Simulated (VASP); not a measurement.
BeO (wurtzite): the bulk modulus from VASP (plane waves, PAW) at several levels of theory. Static lattice, third-order Birch-Murnaghan fit over five volumes.

| level | bulk modulus (GPa) |
|---|---|
| LDA | 231 |
| PBE | 208 |
| PBEsol | 216 |
| SCAN | 229 |
| r2SCAN | 221 |

The cell of the LDA run:

```cif
data_Be2O2
_chemical_formula_sum 'Be2 O2'
_space_group_name_H-M_alt 'P63mc'
_space_group_IT_number 186
_space_group_name_Hall 'P 6c -2c'
_cell_length_a 2.66784
_cell_length_b 2.66784
_cell_length_c 4.33347
_cell_angle_alpha 90.000
_cell_angle_beta 90.000
_cell_angle_gamma 120.000
loop_
_atom_site_label
_atom_site_type_symbol
_atom_site_symmetry_multiplicity
_atom_site_Wyckoff_symbol
_atom_site_fract_x
_atom_site_fract_y
_atom_site_fract_z
_atom_site_occupancy
Be1 Be 2 b 0.33333 0.66667 0.00018 1
O1 O 2 b 0.33333 0.66667 0.37782 1
```

Only levels that ran to the end are used. Left out are those held back, those with too coarse a band path, GW runs whose mesh misses a band edge, hybrids' fits of cells that aren't cubic and levels without matching references; a question may draw on a part of the rest.

The compound is BeO in the wurtzite structure.
